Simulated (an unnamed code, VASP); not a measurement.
## SnPt in two plane-wave programs

Aim: how closely do two programs agree when they are given the same cell, functional and k mesh? The cell is generated by rule, not measured, and may not be a known phase. The cell is taken from a series of runs on this material, whose earlier steps may have relaxed, scaled, displaced or heated it; both programs get it as it stands.

Main program and level: unnamed code; plane waves, with VASP 6.6.1 beside it; PBE.

The structure was built from a prototype and need not be the compound's stable phase.

### 1. Set-up

Symmetry: Cmmm, No. 65, orthorhombic system. Conventional cell: a = 6.762 Å, b = 6.762 Å, c = 3.381 Å, α = 90.00°, β = 90.00°, γ = 90.00°. Nearest to Pt lie 8 Sn at 2.89 to 2.97 Å and 1 Pt at 3.10 Å. Nearest to Sn lie 8 Pt at 2.89 to 2.97 Å and 1 Sn at 3.24 Å. Farther neighbours are not listed.

### 2. The unnamed code: relaxation of cell and atoms, PBE

The unnamed code runs on its default PAW (the set named soft_2) files.

The relaxed volume is the usual yardstick between codes: in a stiff, nearly cubic crystal its relative difference is about their pressure difference at one cell divided by the bulk modulus.

Contents of input.yaml:

```yaml
crystal:
  lattice:
    - [-3.3808514485, 0.0, 0.0]
    - [0.0, -3.3808514485, -3.3808514485]
    - [0.0, -3.3808514485, 3.3808514485]
  atoms:
    - { symbol: Pt, position: [0.0, 0.4792951565, 0.5207048435] }
    - { symbol: Pt, position: [0.0, 1.0207048435, 0.9792951565] }
    - { symbol: Sn, position: [0.5, -0.0106224515, 0.4893775485] }
    - { symbol: Sn, position: [0.5, 0.5106224515, 0.0106224515] }
kpoints:
  mp_grid: { grid: [12, 8, 8] }
hamiltonian:
  xc: pbe
scf:
  occupations: { method: methfessel_paxton, width: 0.15 }
output:
  forces: true
  stress: true
  eigenvalues: true
relax:
  adjacent_minimum: "off"
  f_tol: 0.002
  max_steps: 120
  cell: { stress_tol: 0.03 }
```

The run is started by

```sh
$ dft run input.yaml --threads 4 --pin off --max-ram 7168MiB --backend cpu --events-out ev --progress --plain --runs-dir out
```

Numbers of over 12 decimals in the logs are rounded to 6 here.

The log of the run:

```text
Engine: dft, x86_64-unknown-linux-gnu
Pseudopotentials: kind: paw
Pseudopotential: Pt, paw, valence charge 18, recommended cutoff 420 eV (normal), Pt.paw
Pseudopotential: Sn, paw, valence charge 14, recommended cutoff 420 eV (normal), Sn.paw
Functional definition: PBE
  parameter kappa = 0.804
  parameter beta = 0.066725
  exchange = pbe_x(kappa = kappa, mu = beta*pi^2/3)
  correlation = pbe_c(beta = beta)
Crystal: 4 atoms, lattice volume = 77.287 Å³
Basis set: ecut = 420 eV, 1507 PW (Γ), exchange–correlation on 48×64×64 points (8 copies of the dense FFT grid, shifted against one another)
Bands: 39, of which v1, the nominal top of the filled ones, is band 32 counted from 1 (31 counted from 0)
Symmetry: 8 space group operations
Space group: Cmmm (ITA 65), of the structure as read, at distance tolerance 4.3e-5 Å
k-points: 147 of 768
Non-local potential: Pt, projectors of the file, l = 0: 3, l = 1: 2, l = 2: 2, l = 3: 1
Non-local potential: Sn, projectors of the file, l = 0: 2, l = 1: 2, l = 2: 2, l = 3: 2
PAW form: soft (Blöchl's): semilocal exchange-correlation on the pseudo side does not see the compensation charge
PAW one-centre angular grid: Pt, 590 points (default); XC on 64 Gauss nodes
PAW one-centre angular grid: Sn, 590 points (default); XC on 64 Gauss nodes
Initial density: superposition of atomic densities (neutral atoms: chi_scale 0, normalization atom), corrected by the library's trained network
Initial wavefunctions: pseudopotential atomic-orbital guess
Functional: x = pbe(κ = 0.804, μ = 0.219515), c = pbe(β = 0.066725)
SCF iter   1: F=—  HF=-37095.312226 eV  |F-HF|=—  |Δ(HF+E_count)|=         —  Δρ=2.86e-3  dr2=5.17e-3  ethr=1.77e-3  ⟨swp⟩=6.7  Hψ=22839  notcnv=0  defer=1
preconditioner: auto → Kerker (q_TF=auto, 2.644 Å⁻¹)  [metal: Δε(μ)=0.006 eV  Ē_g=15.334 eV  σ=0.150 eV  W_gap=0.04  n_scr=30 (ndim 8)  ℏωp=29.3 eV  f_vac=0.000  D(μ)=2.30/eV (n_scr^D=18)]
SCF iter   2: F=—  HF=-37095.312393 eV  |F-HF|=—  |Δ(HF+E_count)|=   1.67e-4  S|Δr|=    0.00e0  Δρ=1.74e-3  dr2=1.91e-3  ethr=8.08e-6  ⟨swp⟩=2.4  Hψ=9445  notcnv=0  defer=1
SCF iter   3: F=—  HF=-37095.312369 eV  |F-HF|=—  |Δ(HF+E_count)|=   2.41e-5  S|Δr|=    0.00e0  Δρ=3.01e-4  dr2=9.46e-5  ethr=2.98e-6  ⟨swp⟩=2.1  Hψ=7099  notcnv=0  defer=1
SCF iter   4: F=—  HF=-37095.312359 eV  |F-HF|=—  |Δ(HF+E_count)|=   9.95e-6  S|Δr|=    0.00e0  Δρ=1.10e-4  dr2=1.09e-5  ethr=1.48e-7  ⟨swp⟩=2.5  Hψ=8710  notcnv=0  defer=1
SCF iter   5: F=—  HF=-37095.312356 eV  |F-HF|=—  |Δ(HF+E_count)|=   3.30e-6  S|Δr|=    0.00e0  Δρ=2.15e-5  dr2=3.36e-7  ethr=1.71e-8  ⟨swp⟩=2.2  Hψ=8090  notcnv=0  defer=1
SCF iter   6: F=-37095.312356 eV  HF=-37095.312356 eV  |F-HF|=4.54e-9  |Δ(HF+E_count)|=   3.18e-8  S|Δr|=    0.00e0  Δρ=4.59e-6  dr2=1.73e-8  ethr=1.56e-10  ⟨swp⟩=8.4  Hψ=25033  notcnv=0
SCF 1 converged in 6 iterations: F = -37095.312356 eV  dr2 = 1.73e-8
  greatest PAW one-centre occupation: 1.000 electrons in one spin orbital (limit 2), on the Pt atom at site 1 (counted from 0), in its partial waves of l = 0
relax step   1: F+E_penalty+E_count = -37095.31235578 eV  Δ(F+E_penalty+E_count) = +0.000e0 eV  max|allowed force component| = 2.915e-2 eV/Å  Δτ_max = 0.0000 Å  P = +0.320 GPa  Ω = 77.287 Å³  (6 SCF iters, dr2 threshold 1.00e-7 eV, accepted)
[...]
relax step   4: F+E_penalty+E_count = -37095.32314164 eV  Δ(F+E_penalty+E_count) = -3.841e-4 eV  max|allowed force component| = 2.905e-2 eV/Å  Δτ_max = 0.0093 Å  P = -0.108 GPa  Ω = 77.619 Å³  energy of the carried Pulay correction = -1.557e-4 eV  (5 SCF iters, dr2 threshold 3.40e-7 eV, accepted)
[...]
relax step   5: F+E_penalty+E_count = -37095.32337077 eV  Δ(F+E_penalty+E_count) = -2.291e-4 eV  max|allowed force component| = 9.112e-4 eV/Å  Δτ_max = 0.0051 Å  P = +0.008 GPa  Ω = 77.523 Å³  energy of the carried Pulay correction = -1.111e-4 eV  (5 SCF iters, dr2 threshold 5.34e-8 eV, accepted)
[...]
relax step   6: F+E_penalty+E_count = -37095.32352529 eV  Δ(F+E_penalty+E_count) = -1.545e-4 eV  max|allowed force component| = 9.343e-4 eV/Å  Δτ_max = 0.0000 Å  P = +0.007 GPa  Ω = 77.523 Å³  stress off target by 1.01e-2 GPa  SCF on the basis re-selected at this cell (its energy is not comparable with the rows above)  (6 SCF iters)
basis re-selected at this cell: Δ(F+E_penalty+E_count) = -1.545e-4 eV, ΔP = -0.001 GPa vs the last step (what re-selecting the basis moved, of the pressure what is left beyond the Pulay correction that the steps carried, after the strain that the cell walked since its last selection, with what the two solves' SCF thresholds leave and, on support functions, any second-order correction that the steps lacked; it is no measure of the basis error at this ecutwfc). The dense FFT grid was sized anew with the basis: this SCF ran on 24×36×36 points, the steps before it on 24×32×32, so part of this shift can come from that change (see relax.cell in the input reference). [rest of the remark cut]
SCF converged after 6 iterations
Stability not checked: this state was not tested for a lower state beside it, because cold or Methfessel-Paxton smearing, or corrected tetrahedra, fill the levels in a way that the test cannot read (fill_not_monotonic; see scf.lower_state_search)
Free energy (F): -37095.323525 eV
Harris-Foulkes:  -37095.323525 eV  (|F-HF|=0.00e0)
Internal energy: -37095.324736 eV  (E = F + TS)
E sigma→0 (E₀):  -37095.323828 eV
Entropy (-TS):   0.001211 eV (0.303 meV/atom)
Fermi energy:    17.025392 eV
Step filling:    the computed levels leave a gap of 0.0003 eV = 0.0 smearing widths at the electron count; against every level under it full and every level over it empty, smearing changes F+E_penalty+E_count by +0.467 meV and its σ→0 estimate by +0.164 meV
--- Per-component energies (eV) ---
  E_band       = -474.296628
  E_kinetic    = 1653.412473
  E_local      = -4883.923185  (includes V_loc(G=0)·N_el)
  E_nonlocal   = 338.102142
  E_hartree    = 2255.575602
  E_xc         = -1289.001413
  E_vxc        = -798.393035  (∫ρ·V_xc dr)
  E_paw        = -27185.193153  (= ΣΔE_a)
  E_vpaw       = -1294.646638  (= ΣTr[D̂ρ^β])
  E_aug_tail   = 0.000393  (compensation charges beyond the density's cutoff)
  E_ewald      = -7984.297595
  E_smearing   = 0.001211  (= −TS)
  E_closure    = 0.000000  (closes the sum)
  Σ components = -37095.323525   (vs F -37095.323525, Δ=0.00e0)
--- Forces (eV/Å), atoms counted from 1 ---
  atom   1  Pt     0.00000000     0.00000000    -0.00070410
  atom   2  Pt     0.00000000     0.00000000     0.00070410
  atom   3  Sn     0.00000000     0.00093433     0.00000000
  atom   4  Sn     0.00000000    -0.00093433     0.00000000
  max |Σ_I F_I| component: 0.00e0 eV/Å
--- Stress (GPa, compression-positive) ---
        0.005702       0.000000       0.000000
        0.000000       0.004371       0.000000
        0.000000       0.000000       0.010092
  P = ⅓ Tr σ = 0.0067 GPa (0.067 kbar)
--- Band table (eV; the first three rows and the last of 147) ---
  k-point 0: bands = [... 28 lower, 14.9098, 14.9300, 15.2269, 16.9257, 17.0108, 18.8222, 19.3786, 19.7227, ... 3 higher]
  k-point 1: bands = [... 28 lower, 14.7616, 14.8699, 15.3319, 16.9423, 17.6187, 18.4040, 19.0445, 19.9639, ... 3 higher]
  k-point 2: bands = [... 28 lower, 14.5513, 14.8114, 15.6110, 16.8664, 17.7639, 18.4243, 19.3280, 20.6095, ... 3 higher]
  k-point 146: bands = [... 28 lower, 14.2881, 14.5376, 15.6134, 15.6485, 16.9713, 17.1778, 17.4317, 17.4888, ... 3 higher]
--- Relaxed structure (5 steps of the walk, 5 accepted, 1 SCFs on fresh bases) ---
  F+E_penalty+E_count = -37095.32352529 eV   max|allowed force component| = 9.343e-4 eV/Å   (the final SCF, on the basis selected at the relaxed cell)
  cell:  # Å, volume = 77.5234 Å³
    - [-3.298296, 0.0, 0.0]
    - [0.0, -3.431219, -3.425035]
    - [0.0, -3.431219, 3.425035]
  atoms:
    - { symbol: Pt, position: [0.0, 0.473540, 0.526460] }
    - { symbol: Pt, position: [0.0, 1.026460, 0.973540] }
    - { symbol: Sn, position: [0.5, -0.014665, 0.485335] }
    - { symbol: Sn, position: [0.5, 0.514665, 0.014665] }
```

Run time: 40 s. Hardware: 4 threads of Intel Xeon Platinum 8259CL at 2.50GHz (Skylake/Cascade Lake), shared host.

### 3. VASP: relaxation of cell and atoms, PBE

The same cell, functional, mesh and smearing now go to VASP, with its own data sets.

Lines of VASP's logs that name or quote its potential files are left out.

Contents of INCAR:

```
SYSTEM = SnPt
PREC = Accurate
ENCUT = 500
EDIFF = 1E-07
NELM = 120
ISMEAR = 1
SIGMA = 0.15
LREAL = .FALSE.
ALGO = Normal
GGA = PE
NBANDS = 30
LASPH = .TRUE.
LORBIT = 11
LWAVE = .FALSE.
LCHARG = .FALSE.
ISIF = 3
IBRION = 2
NSW = 80
EDIFFG = -0.005
GGA_COMPAT = .FALSE.
NELMIN = 4
KPAR = 2
```

Contents of POSCAR:

```
SnPt
1.0
   -3.3808510000      0.0000000000      0.0000000000
    0.0000000000     -3.3808510000     -3.3808510000
    0.0000000000     -3.3808510000      3.3808510000
Pt Sn
2 2
Direct
    0.0000000000      0.4792950798      0.5207049202
    0.0000000000      0.0207047722      0.9792952278
    0.5000000000      0.9893774526      0.4893776005
    0.5000000000      0.5106223995      0.0106225474
```

Contents of KPOINTS:

```
Automatic mesh
0
Gamma
12 8 8
0 0 0
```

PAW data sets: Pt and Sn_d (PBE family, release 64).

The run is started by

```sh
$ mpirun -np 2 vasp_std
```

The log of the run:

```text
[banner, memory and clock lines left out]
running    2 mpi-ranks, on    1 nodes
 distrk:  each k-point on    1 cores,    2 groups
 distr:  one band on    1 cores,    1 groups

 POSCAR found type information on POSCAR PtSn
 POSCAR found :  2 types and       4 ions
 LDA part: xc-table for (Slater+PW92), standard interpolation
 POSCAR, INCAR and KPOINTS ok, starting setup
 FFT: planning ... GRIDC
 FFT: planning ... GRID_SOFT
 FFT: planning ... GRID
 WAVECAR not read
 entering main loop
       N       E                     dE             d eps       ncg     rms          rms(c)
DAV:   1     0.478475945384E+03    0.47848E+03   -0.22613E+04  9288   0.234E+03
DAV:   2     0.391298932559E+02   -0.43935E+03   -0.42200E+03  9054   0.604E+02
DAV:   3    -0.186631420768E+02   -0.57793E+02   -0.54307E+02  9858   0.172E+02
DAV:   4    -0.211604348846E+02   -0.24973E+01   -0.24474E+01 10258   0.374E+01
DAV:   5    -0.212406702429E+02   -0.80235E-01   -0.80204E-01 11546   0.698E+00    0.954E+00
DAV:   6    -0.208451212094E+02    0.39555E+00   -0.14972E+00  9698   0.821E+00    0.495E+00
DAV:   7    -0.207756334792E+02    0.69488E-01   -0.14397E-01 11262   0.399E+00    0.276E+00
DAV:   8    -0.207559723864E+02    0.19661E-01   -0.59265E-02 10766   0.190E+00    0.326E-01
DAV:   9    -0.207551965135E+02    0.77587E-03   -0.33130E-03 11356   0.689E-01    0.150E-01
DAV:  10    -0.207551122675E+02    0.84246E-04   -0.67417E-04 11336   0.267E-01    0.271E-02
DAV:  11    -0.207551136487E+02   -0.13812E-05   -0.19113E-05 10074   0.374E-02    0.724E-03
DAV:  12    -0.207551144480E+02   -0.79930E-06   -0.22539E-06 11296   0.114E-02    0.217E-03
DAV:  13    -0.207551142161E+02    0.23190E-06   -0.13695E-07  6284   0.310E-03    0.552E-04
DAV:  14    -0.207551142004E+02    0.15678E-07   -0.21700E-08  5130   0.138E-03
   1 F= -.20755114E+02 E0= -.20754530E+02  d E =-.207551E+02
[... from here on, the cycles between the ionic steps are left out ...]
   2 F= -.20758103E+02 E0= -.20757909E+02  d E =-.298899E-02
   3 F= -.20759316E+02 E0= -.20759440E+02  d E =-.420165E-02
  14 F= -.20764867E+02 E0= -.20765268E+02  d E =-.197593E-03
  15 F= -.20765368E+02 E0= -.20765780E+02  d E =-.698922E-03
  16 F= -.20765961E+02 E0= -.20766379E+02  d E =-.129132E-02
  17 F= -.20765483E+02 E0= -.20765945E+02  d E =-.813674E-03
  18 F= -.20766054E+02 E0= -.20766478E+02  d E =-.138446E-02
  19 F= -.20766224E+02 E0= -.20766643E+02  d E =-.170424E-03
  20 F= -.20766224E+02 E0= -.20766643E+02  d E =-.170436E-03
  21 F= -.20766271E+02 E0= -.20766682E+02  d E =-.462998E-04
  22 F= -.20766325E+02 E0= -.20766715E+02  d E =-.100544E-03
  23 F= -.20766325E+02 E0= -.20766716E+02  d E =-.100674E-03
 curvature:  -1.71 expect dE=-0.219E-04 dE for cont linesearch -0.273E-09
 trial: gam= 0.14204 g(F)=  0.180E-05 g(S)=  0.110E-04 ort = 0.142E-06 (trialstep = 0.966E+00)
 search vector abs. value=  0.154E-04
 bond charge predicted
       N       E                     dE             d eps       ncg     rms          rms(c)
DAV:   1    -0.207663979540E+02   -0.72965E-04   -0.31091E-03  9750   0.443E-01    0.480E-02
DAV:   2    -0.207663502220E+02    0.47732E-04   -0.17321E-04  9870   0.126E-01    0.227E-02
DAV:   3    -0.207663399724E+02    0.10250E-04   -0.19096E-05 11776   0.480E-02    0.114E-02
DAV:   4    -0.207663353875E+02    0.45848E-05   -0.69970E-06 12456   0.316E-02    0.270E-03
DAV:   5    -0.207663347496E+02    0.63789E-06   -0.11820E-06  9696   0.102E-02    0.102E-03
DAV:   6    -0.207663345575E+02    0.19209E-06   -0.53454E-08  4672   0.219E-03    0.361E-04
DAV:   7    -0.207663345421E+02    0.15442E-07   -0.17168E-08  4566   0.146E-03
  24 F= -.20766335E+02 E0= -.20766728E+02  d E =-.959302E-05
 trial-energy change:   -0.000010  1 .order   -0.000010   -0.000012   -0.000007
 step:   2.1024(harm=  2.1024)  dis= 0.00067  next Energy=   -20.766338 (dE=-0.135E-04)
 reached required accuracy - stopping structural energy minimisation
```

(Continued in part 2 of 2.)

[Lines on the potential files, build, host, timing and source positions are cut from VASP's logs without a mark.]

[Logs are printed without paths, hosts, clocks, repeated set-up lines and the standing remarks that a program may print on its own settings, such as how far it seeks lower states.]

[Hosts, paths, dates, database ids (printed as entryN), source tags and the programs' standing remarks are cut or masked in the printed files.]

[VASP runs that did not converge can be left out without a line of their own.]
